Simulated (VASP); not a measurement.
Computed with r2SCAN meta-GGA, VASP's PBE PAW potentials (set 64) (plane waves; VASP).

VASP ran on this input.

**KPOINTS**
```
K-points
0
G
 8 8 8
```

POSCAR:
```
GaFe3
1.0
  3.6357723750   0.0000000000   0.0000000000
  0.0000000000   3.6357723750   0.0000000000
  0.0000000000   0.0000000000   3.6357723750
Ga Fe
1 3
Cart
  0.0000000000   0.0000000000   0.0000000000
  0.0000000000   1.8178861875   1.8178861875
  1.8178861875   0.0000000000   1.8178861875
  1.8178861875   1.8178861875   0.0000000000
```

INCAR:
```
ALGO = Normal
EDIFF = 1E-6
EDIFFG = -0.02
ENCUT = 400
IBRION = 2
ISIF = 3
ISMEAR = 1
ISPIN = 2
LASPH = .True.
LCHARG = .False.
LMAXMIX = 4
LMIXTAU = .True.
LORBIT = 10
LREAL = .False.
LWAVE = .False.
METAGGA = R2SCAN
NELM = 100
NSW = 60
PREC = Accurate
SIGMA = 0.1
SYSTEM = GaFe3
```

POTCAR, in this order: Ga_d Fe (PBE.64 set). Program: vasp_std. The INCAR's line for the spin-polarised start is left out here.

Output

OSZICAR:
```
       N       E                     dE             d eps       ncg     rms          rms(c)
DAV:   1     0.214426179131E+03    0.21443E+03   -0.14972E+04  3960   0.201E+03
DAV:   2    -0.373740266634E+02   -0.25180E+03   -0.24089E+03  3640   0.421E+02
DAV:   3    -0.610502293947E+02   -0.23676E+02   -0.22459E+02  3860   0.137E+02
DAV:   4    -0.616760416925E+02   -0.62581E+00   -0.61840E+00  4198   0.245E+01
DAV:   5    -0.616912065122E+02   -0.15165E-01   -0.15149E-01  4286   0.371E+00    0.213E+01
DAV:   6    -0.568284921009E+02    0.48627E+01   -0.60379E+01  4230   0.102E+02    0.188E+01
DAV:   7    -0.549357979990E+02    0.18927E+01   -0.89835E+00  4084   0.444E+01    0.784E+00
DAV:   8    -0.550618447324E+02   -0.12605E+00   -0.71518E-01  4330   0.687E+00    0.319E+00
DAV:   9    -0.550498863753E+02    0.11958E-01   -0.12041E-01  4124   0.349E+00    0.114E+00
DAV:  10    -0.550550902308E+02   -0.52039E-02   -0.31517E-02  4920   0.198E+00    0.245E-01
DAV:  11    -0.550559891333E+02   -0.89890E-03   -0.30011E-03  3748   0.638E-01    0.171E-01
DAV:  12    -0.550559821409E+02    0.69924E-05   -0.24867E-04  4078   0.161E-01    0.646E-02
DAV:  13    -0.550559883902E+02   -0.62492E-05   -0.49382E-05  4164   0.711E-02    0.230E-02
DAV:  14    -0.550559986984E+02   -0.10308E-04   -0.27044E-05  4272   0.481E-02    0.122E-02
DAV:  15    -0.550559992190E+02   -0.52056E-06   -0.25673E-06  3390   0.171E-02
   1 F= -.55055999E+02 E0= -.55055891E+02  d E =-.550560E+02  mag=     7.2547
```

### OUTCAR
```
------------------------ aborting loop because EDIFF is reached ----------------------------------------
  FORCE on cell =-STRESS in cart. coord.  units (eV):
  Direction    XX          YY          ZZ          XY          YZ          ZX
  --------------------------------------------------------------------------------------
  Total        0.0198700      0.0198700      0.0198700      0.0000000      0.0000000     -0.0000000
  in kB        0.6623984      0.6623984      0.6623984      0.0000000      0.0000000     -0.0000000
  external PRESSURE =       0.6623984 kB  Pullay stress =       0.0000000 kB
  volume of cell :       48.06
      direct lattice vectors                 reciprocal lattice vectors
     3.635772375  0.000000000  0.000000000     0.275044721  0.000000000  0.000000000
     0.000000000  3.635772375  0.000000000     0.000000000  0.275044721  0.000000000
     0.000000000  0.000000000  3.635772375     0.000000000  0.000000000  0.275044721
 POSITION                                       TOTAL-FORCE (eV/Angst)
 -----------------------------------------------------------------------------------
      0.00000      0.00000      0.00000         0.000000      0.000000      0.000000
      0.00000      1.81789      1.81789         0.000000      0.000000      0.000000
      1.81789      0.00000      1.81789         0.000000      0.000000      0.000000
      1.81789      1.81789      0.00000         0.000000      0.000000      0.000000
 -----------------------------------------------------------------------------------
    total drift:                                0.000000     -0.000000     -0.000000
  FREE ENERGIE OF THE ION-ELECTRON SYSTEM (eV)
  ---------------------------------------------------
  free  energy   TOTEN  =       -55.0559992190 eV

  energy  without entropy=      -55.0556751910  energy(sigma->0) =      -55.05589121

 total charge

# of ion       s       p       d       tot
------------------------------------------
    1        0.874   0.956  10.026  11.857
    2        0.452   0.541   6.217   7.210
    3        0.452   0.541   6.217   7.210
    4        0.452   0.541   6.217   7.210
--------------------------------------------------
tot          2.230   2.579  28.677  33.486

 magnetization (x)

# of ion       s       p       d       tot
------------------------------------------
    1       -0.018  -0.207   0.005  -0.220
    2        0.002  -0.046   2.593   2.550
    3        0.002  -0.046   2.593   2.550
    4        0.002  -0.046   2.593   2.550
--------------------------------------------------
tot         -0.011  -0.346   7.785   7.428

 reached required accuracy - stopping structural energy minimisation
```
(Selected blocks of OUTCAR.)

### OUTCAR
```
 val. band max:        6.6867035474   @ k =   0.5000   0.1250   0.1250

 cond. band min:       6.6889637775   @ k =   0.5000   0.3750   0.3750


 Fermi energy:         6.6875644721

 spin component 1

 k-point     1 :       0.0000    0.0000    0.0000
  band No.  band energies     occupation
      1      -8.4662      1.00000
      2      -8.4662      1.00000
      3      -8.4215      1.00000
      4      -8.4215      1.00000
      5      -8.4215      1.00000
      6      -4.2159      1.00000
      7       0.7983      1.00000
      8       2.0933      1.00000
      9       2.0933      1.00000
     10       2.3395      1.00000
     11       2.3395      1.00000
     12       2.3395      1.00000
     13       4.0732      1.00000
     14       4.0732      1.00000
     15       4.0732      1.00000
     16       4.6987      1.00000
     17       4.6988      1.00000
     18       5.3256      1.00000
     19       5.9519      1.00000
     20       5.9519      1.00000
     21       5.9519      1.00000
     22       7.1097     -0.00000
     23       7.1097     -0.00000
     24       7.1097     -0.00000
     25      12.1845      0.00000
     26      14.1052      0.00000

 k-point     2 :       0.1250    0.0000    0.0000
  band No.  band energies     occupation
      1      -8.4624      1.00000
      2      -8.4536      1.00000
      3      -8.4202      1.00000
      4      -8.4194      1.00000
      5      -8.4194      1.00000
      6      -4.0268      1.00000
      7       0.8854      1.00000
      8       1.9884      1.00000
      9       2.2042      1.00000
     10       2.3583      1.00000
     11       2.3583      1.00000
     12       2.3802      1.00000
     13       3.9706      1.00000
     14       3.9706      1.00000
     15       4.0234      1.00000
     16       4.5981      1.00000
     17       4.6966      1.00000
     18       5.2494      1.00000
     19       5.5770      1.00000
     20       5.5770      1.00000
...
```

The run has a spin-polarised start.

The structure comes from a computed database's GaFe3 entry (Pm-3m); how it stands against other phases isn't given here. It was relaxed first. The start is the result of an earlier pass.
